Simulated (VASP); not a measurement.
# LaB6 with PBEsol: from relaxation to properties

Wanted: the relaxed cell of LaB6 and its properties. The steps: full relaxation (PBEsol), second relaxation, single point with fields (PBEsol), band structure (PBEsol), total and projected DOS (PBEsol), zone-centre phonons (PBEsol), volume scan with PBEsol and fit for PBEsol. The start is a cell from a database of measured crystal structures.

Method: PBEsol; plane waves and PAW (La, B), in VASP 6.6.1.

### Step 1. Starting point

Before any relaxation, the start is as follows. Symmetry: Pm-3m, No. 221, cubic system. Conventional cell: a = 4.157 Å, b = 4.157 Å, c = 4.157 Å, α = 90.00°, β = 90.00°, γ = 90.00°. Nearest to La lie 24 B at 3.05 Å. Nearest to B lie 6 B at 1.64 to 2.51 Å and 4 La at 3.05 Å. Farther neighbours are not listed.

### Step 2. Full relaxation (PBEsol)

The start need not lie at this functional's minimum. ISIF = 3 frees volume, shape and positions, and EDIFFG sets the threshold on forces and stress at which the search stops. PBEsol restores the gradient expansion of exchange and is tuned for the cells of solids.

INCAR

```
SYSTEM = LaB6
PREC = Accurate
ENCUT = 420
EDIFF = 1E-06
NELM = 100
ISMEAR = 0
SIGMA = 0.05
LREAL = .FALSE.
ALGO = Normal
GGA = PS
NBANDS = 21
LASPH = .TRUE.
LORBIT = 11
LWAVE = .FALSE.
LCHARG = .FALSE.
KPAR = 4
IBRION = 2
NSW = 60
ISIF = 3
EDIFFG = -0.01
```

POSCAR

```
LaB6
1.0
    4.1570000000      0.0000000000      0.0000000000
    0.0000000000      4.1570000000      0.0000000000
    0.0000000000      0.0000000000      4.1570000000
La B
1 6
Direct
    0.0000000000      0.0000000000      0.0000000000
    0.1975000000      0.5000000000      0.5000000000
    0.5000000000      0.1975000000      0.5000000000
    0.8025000000      0.5000000000      0.5000000000
    0.5000000000      0.8025000000      0.5000000000
    0.5000000000      0.5000000000      0.1975000000
    0.5000000000      0.5000000000      0.8025000000
```

KPOINTS

```
Automatic mesh
0
Gamma
7 7 7
0 0 0
```

PAW data sets: La and B (PBE family, release 64).

Run with:

```sh
mpirun -np 4 vasp_std
```

Log:

```text
[banner, memory and clock lines left out]
running    4 mpi-ranks, on    1 nodes
 distrk:  each k-point on    1 cores,    4 groups
 distr:  one band on    1 cores,    1 groups

 POSCAR found type information on POSCAR LaB
 POSCAR found :  2 types and       7 ions
|                                                                             |
|               ----> ADVICE to this user running VASP <----                  |
|                                                                             |
|     You enforced a specific xc type in the INCAR file but a different       |
|     [... a line on the potential file left out ...]
|     I HOPE YOU KNOW WHAT YOU ARE DOING!                                     |
|                                                                             |

 LDA part: xc-table for (Slater+PW92), standard interpolation
 POSCAR, INCAR and KPOINTS ok, starting setup
 FFT: planning ... GRIDC
 FFT: planning ... GRID_SOFT
 FFT: planning ... GRID
 WAVECAR not read
 entering main loop
       N       E                     dE             d eps       ncg     rms          rms(c)
DAV:   1     0.196349253605E+03    0.19635E+03   -0.97032E+03   880   0.145E+03
DAV:   2    -0.289297885073E+02   -0.22528E+03   -0.20605E+03  1112   0.276E+02
DAV:   3    -0.545557900472E+02   -0.25626E+02   -0.24534E+02  1199   0.145E+02
DAV:   4    -0.555349114086E+02   -0.97912E+00   -0.97414E+00  1548   0.208E+01
DAV:   5    -0.555715070357E+02   -0.36596E-01   -0.36499E-01  1286   0.340E+00    0.889E+00
DAV:   6    -0.517853658023E+02    0.37861E+01   -0.93770E+00  1300   0.170E+01    0.453E+00
DAV:   7    -0.515159261643E+02    0.26944E+00   -0.41777E+00  1456   0.102E+01    0.184E+00
DAV:   8    -0.516198504889E+02   -0.10392E+00   -0.20836E+00  1443   0.132E+01    0.140E+00
DAV:   9    -0.514930616075E+02    0.12679E+00   -0.32198E-01  1417   0.437E+00    0.675E-01
DAV:  10    -0.514739617539E+02    0.19100E-01   -0.19179E-01  1459   0.340E+00    0.129E-01
DAV:  11    -0.514748368981E+02   -0.87514E-03   -0.90006E-03  1478   0.622E-01    0.107E-01
DAV:  12    -0.514745713352E+02    0.26556E-03   -0.62822E-04  1451   0.204E-01    0.600E-02
DAV:  13    -0.514743468024E+02    0.22453E-03   -0.11009E-03  1448   0.256E-01    0.100E-02
DAV:  14    -0.514743543329E+02   -0.75306E-05   -0.55574E-05  1384   0.528E-02    0.732E-03
DAV:  15    -0.514743525329E+02    0.18000E-05   -0.32021E-05  1584   0.499E-02    0.474E-03
DAV:  16    -0.514743525797E+02   -0.46732E-07   -0.17601E-06  1235   0.973E-03
   1 F= -.51474353E+02 E0= -.51472144E+02  d E =-.514744E+02
 curvature:   0.00 expect dE= 0.000E+00 dE for cont linesearch  0.000E+00
 trial: gam= 0.00000 g(F)=  0.965E-01 g(S)=  0.535E-01 ort = 0.000E+00 (trialstep = 0.100E+01)
 search vector abs. value=  0.150E+00
 bond charge predicted
       N       E                     dE             d eps       ncg     rms          rms(c)
DAV:   1    -0.515274977605E+02   -0.53145E-01   -0.10144E+01  1227   0.231E+01    0.181E+00
DAV:   2    -0.514291921414E+02    0.98306E-01   -0.47934E-01  1365   0.754E+00    0.796E-01
DAV:   3    -0.514113378905E+02    0.17854E-01   -0.10264E-01  1334   0.270E+00    0.186E-01
DAV:   4    -0.514112241681E+02    0.11372E-03   -0.32592E-02  1418   0.166E+00    0.155E-01
DAV:   5    -0.514101606339E+02    0.10635E-02   -0.90546E-03  1463   0.918E-01    0.641E-02
DAV:   6    -0.514102323161E+02   -0.71682E-04   -0.61160E-04  1241   0.152E-01    0.681E-02
DAV:   7    -0.514102509799E+02   -0.18664E-04   -0.68030E-05  1537   0.588E-02    0.566E-02
DAV:   8    -0.514103194948E+02   -0.68515E-04   -0.10133E-03  1308   0.294E-01    0.308E-02
DAV:   9    -0.514102862684E+02    0.33226E-04   -0.98739E-05  1430   0.864E-02    0.182E-02
DAV:  10    -0.514102836681E+02    0.26003E-05   -0.60285E-06  1427   0.141E-02    0.154E-02
DAV:  11    -0.514102759153E+02    0.77528E-05   -0.11184E-05  1427   0.220E-02    0.847E-03
DAV:  12    -0.514102730147E+02    0.29006E-05   -0.98590E-06  1395   0.235E-02    0.313E-03
DAV:  13    -0.514102728804E+02    0.13438E-06   -0.45019E-07   581   0.572E-03
   2 F= -.51410273E+02 E0= -.51407304E+02  d E =0.640797E-01
[...]
3 F= -.51501488E+02 E0= -.51498972E+02  d E =-.271350E-01
[...]
4 F= -.51501488E+02 E0= -.51498967E+02  d E =-.271355E-01
[...]
5 F= -.51502811E+02 E0= -.51500382E+02  d E =-.132310E-02
 trial-energy change:   -0.001323  1 .order   -0.001283   -0.006128    0.003563
 step:   0.5573(harm=  0.5523)  dis= 0.00178  next Energy=   -51.503454 (dE=-0.197E-02)
 bond charge predicted
       N       E                     dE             d eps       ncg     rms          rms(c)
DAV:   1    -0.515045216820E+02   -0.17111E-02   -0.43849E-02  1225   0.177E+00    0.167E-01
DAV:   2    -0.515036083162E+02    0.91337E-03   -0.33997E-03  1392   0.681E-01    0.618E-02
DAV:   3    -0.515034548003E+02    0.15352E-03   -0.58106E-04  1358   0.191E-01    0.126E-02
DAV:   4    -0.515034505183E+02    0.42820E-05   -0.60728E-05  1605   0.509E-02    0.699E-03
DAV:   5    -0.515034499429E+02    0.57536E-06   -0.42014E-06  1240   0.132E-02
   6 F= -.51503450E+02 E0= -.51500988E+02  d E =-.196182E-02
 curvature:  -0.29 expect dE=-0.656E-05 dE for cont linesearch -0.539E-07
 trial: gam=-0.00633 g(F)=  0.170E-04 g(S)=  0.547E-05 ort =-0.370E-04 (trialstep = 0.810E+00)
 search vector abs. value=  0.232E-04
 reached required accuracy - stopping structural energy minimisation
```

Run time: 46 s. Hardware: 4 MPI ranks of Intel Xeon Platinum 8259CL at 2.50GHz (Skylake/Cascade Lake), shared host; peak memory 0.72 GiB.

The logs omit lines about the potential files and the build; timing stands in the text.

OUTCAR, selected parts (step 2):

```text
ion  position               nearest neighbor table
   1  0.000  0.000  0.000-
   2  0.197  0.500  0.500-   4 1.64   3 1.78   5 1.78   6 1.78   7 1.78
   3  0.500  0.197  0.500-   5 1.64   4 1.78   2 1.78   6 1.78   7 1.78
   4  0.803  0.500  0.500-   2 1.64   3 1.78   5 1.78   6 1.78   7 1.78
   5  0.500  0.803  0.500-   3 1.64   2 1.78   4 1.78   6 1.78   7 1.78
   6  0.500  0.500  0.197-   7 1.64   3 1.78   4 1.78   5 1.78   2 1.78
   7  0.500  0.500  0.803-   6 1.64   3 1.78   4 1.78   5 1.78   2 1.78

  LATTYP: Found a simple cubic cell.
 ALAT       =     4.1570000000

 Subroutine GETGRP returns: Found 48 space group operations
 (whereof 48 operations were pure point group operations)

The static configuration has the point symmetry O_h .

 Found     20 irreducible k-points:

   k-points           NKPTS =     20   k-points in BZ     NKDIM =     20   number of bands    NBANDS=     21

   dimension x,y,z NGX =    28 NGY =   28 NGZ =   28
   dimension x,y,z NGXF=    56 NGYF=   56 NGZF=   56

   ENCUT  =  420.0 eV  30.87 Ry    5.56 a.u.   6.95  6.95  6.95*2*pi/ulx,y,z

   NELECT =      29.0000    total number of electrons

 k-points in reciprocal lattice and weights: Automatic mesh
   0.00000000  0.00000000  0.00000000       0.003
   0.14285714  0.00000000  0.00000000       0.017
   0.28571429  0.00000000  0.00000000       0.017
   0.42857143  0.00000000  0.00000000       0.017
   0.14285714  0.14285714  0.00000000       0.035
   0.28571429  0.14285714  0.00000000       0.070
   0.42857143  0.14285714  0.00000000       0.070
   0.28571429  0.28571429  0.00000000       0.035
   0.42857143  0.28571429  0.00000000       0.070
[...]
0.42857143  0.42857143  0.28571429       0.070
   0.42857143  0.42857143  0.42857143       0.023

 average (electrostatic) potential at core
       1 -95.5139       2 -23.9386       3 -23.9386       4 -23.9386       5 -23.9386
       6 -23.9386       7 -23.9386

 E-fermi :   8.6554

 k-point     1 :       0.0000    0.0000    0.0000
  band No.  band energies     occupation
    ...
     10       1.6670      2.00000
     11       1.6670      2.00000
     12       6.7643      2.00000
     13       6.7643      2.00000
     14       6.7643      2.00000
     15       8.8583      0.00000
     16       8.8583      0.00000
     17       8.8583      0.00000
     18      10.1468      0.00000
     19      10.1468      0.00000
    ...

 k-point     2 :       0.1429    0.0000    0.0000
  band No.  band energies     occupation
    ...
     11       2.7627      2.00000
     12       6.2424      2.00000
     13       6.2424      2.00000
     14       6.8314      2.00000
     15       7.9823      2.00000
     16       9.4599      0.00000
     17       9.4599      0.00000
     18      10.2319      0.00000
     19      10.6181      0.00000
     20      10.6449      0.00000
    ...

 k-point     3 :       0.2857    0.0000    0.0000
  band No.  band energies     occupation
    ...
     11       4.2195      2.00000
     12       5.5641      2.00000
     13       5.5641      2.00000
     14       6.8587      2.00000
     15       6.9954      2.00000
     16      10.1037      0.00000
     17      10.1037      0.00000
     18      10.2979      0.00000
     19      10.7255      0.00000
     20      10.8433      0.00000
    ...

  Total        0.0162670      0.0162670      0.0162670     -0.0000000      0.0000000     -0.0000000
  in kB        0.3695871      0.3695871      0.3695871     -0.0000000      0.0000000     -0.0000000
  external PRESSURE =       0.3695871 kB  Pullay stress =       0.0000000 kB

  energy-cutoff  :      420.00
  volume of cell :       70.52
      direct lattice vectors                 reciprocal lattice vectors
     4.131427922 -0.000000000  0.000000000     0.242047064  0.000000000  0.000000000
    -0.000000000  4.131427922  0.000000000     0.000000000  0.242047064  0.000000000
    -0.000000000 -0.000000000  4.131427922    -0.000000000 -0.000000000  0.242047064

 POSITION                                       TOTAL-FORCE (eV/Angst)
 -----------------------------------------------------------------------------------
      0.00000      0.00000      0.00000         0.000000      0.000000      0.000000
      0.82414      2.06571      2.06571        -0.007662      0.000000     -0.000000
      2.06571      0.82414      2.06571         0.000000     -0.007662     -0.000000
      3.30729      2.06571      2.06571         0.007662      0.000000      0.000000
      2.06571      3.30729      2.06571        -0.000000      0.007662      0.000000
      2.06571      2.06571      0.82414         0.000000      0.000000     -0.007662
      2.06571      2.06571      3.30729        -0.000000      0.000000      0.007662
 -----------------------------------------------------------------------------------
    total drift:                                0.000000      0.000000      0.000000

  FREE ENERGIE OF THE ION-ELECTRON SYSTEM (eV)
  ---------------------------------------------------
  free  energy   TOTEN  =       -51.5034499429 eV

  energy  without entropy=      -51.4985252465  energy(sigma->0) =      -51.50098759

 reached required accuracy - stopping structural energy minimisation

 total charge
# of ion       s       p       d       f       tot
--------------------------------------------------
    1        2.007   5.641   0.649   0.230   8.527
    2        0.697   1.373   0.000   0.000   2.070
    3        0.697   1.373   0.000   0.000   2.070
    4        0.697   1.373   0.000   0.000   2.070
    5        0.697   1.373   0.000   0.000   2.070
    6        0.697   1.373   0.000   0.000   2.070
    7        0.697   1.373   0.000   0.000   2.070
--------------------------------------------------
tot          6.186  13.880   0.649   0.230  20.944

[... 3 further parts left out ...]
```

CONTCAR:

```
LaB6
   1.00000000000000
     4.1314279220771235   -0.0000000000000000    0.0000000000000000
    -0.0000000000000000    4.1314279220771235    0.0000000000000000
    -0.0000000000000000   -0.0000000000000000    4.1314279220771235
  La              B
     1     6
Direct
     0.0000000000000000    0.0000000000000000    0.0000000000000000
     0.1994807999796606    0.5000000000000000    0.5000000000000000
     0.5000000000000000    0.1994807999796606    0.5000000000000000
     0.8005192000203394    0.5000000000000000    0.5000000000000000
     0.5000000000000000    0.8005192000203394    0.5000000000000000
     0.5000000000000000    0.5000000000000000    0.1994807999796606
     0.5000000000000000    0.5000000000000000    0.8005192000203394
```

This run has no spin polarisation. Its electron count is odd, so without a moment it is a metal by construction. The PAW data sets were made with PBE, which is usual practice but a small mismatch for other functionals. The run keeps the 48 symmetry operations of its start, so it cannot find a distortion of lower symmetry.

The steps of the relaxation:

```csv
step,energy less that of the first step (eV),largest force (eV/Å),pressure (GPa),volume (Å³)
1,0.0000,0.5774,-3.59,71.84
2,0.0641,1.3726,4.20,69.47
3,-0.0271,0.0851,-1.07,70.98
4,-0.0271,0.0992,-1.02,70.96
5,-0.0285,0.0466,0.64,70.27
6,-0.0291,0.0077,0.04,70.52
```

```csv
"conventional cell, symmetrised",before,after,change
a (Å),4.157,4.131,-0.6 %
b (Å),4.157,4.131,-0.6 %
c (Å),4.157,4.131,-0.6 %
volume (Å³/atom),10.26,10.07,-1.8 %
```

Final coordinates:

```xyz
7
Lattice="4.1314 0.0000 0.0000 0.0000 4.1314 0.0000 0.0000 0.0000 4.1314" Properties=species:S:1:pos:R:3 pbc="T T T"
La    0.0000    0.0000    0.0000
B     0.8241    2.0657    2.0657
B     2.0657    0.8241    2.0657
B     3.3073    2.0657    2.0657
B     2.0657    3.3073    2.0657
B     2.0657    2.0657    0.8241
B     2.0657    2.0657    3.3073
```

Numbers from this step:

| Quantity | Value |
| --- | --- |
| electrons | 29 |
| bands | 21 |
| irreducible k-points | 20 |
| symmetry operations | 48 |
| free energy (TOTEN) | -51.5034 eV |
| energy at zero smearing | -51.5010 eV |
| Fermi energy | 8.655 eV |
| pressure | 0.03696 GPa |
| metallic | yes |
| SCF cycles over all ionic steps | 53 |

It ends with a largest force of 0.008 eV/Å and a pressure of 0.04 GPa. The volume lies -1.8 % from that of the database's start, which holds the thermal and zero-point expansion of its experiment.

(Continued in part 2 of 6.)

[Lines on the potential files, build, host, timing and source positions are cut from VASP's logs without a mark.]

[Logs are printed without paths, hosts, clocks, repeated set-up lines and the standing remarks that a program may print on its own settings, such as how far it seeks lower states.]

[Hosts, paths, dates, database ids (printed as entryN), source tags and the programs' standing remarks are cut or masked in the printed files.]

[A measured line is paired with the nearest computed mode of its activity, which favours agreement.]

[In band tables of VASP the shares of atoms and orbitals are scaled to a sum of 1 inside the atoms' spheres.]
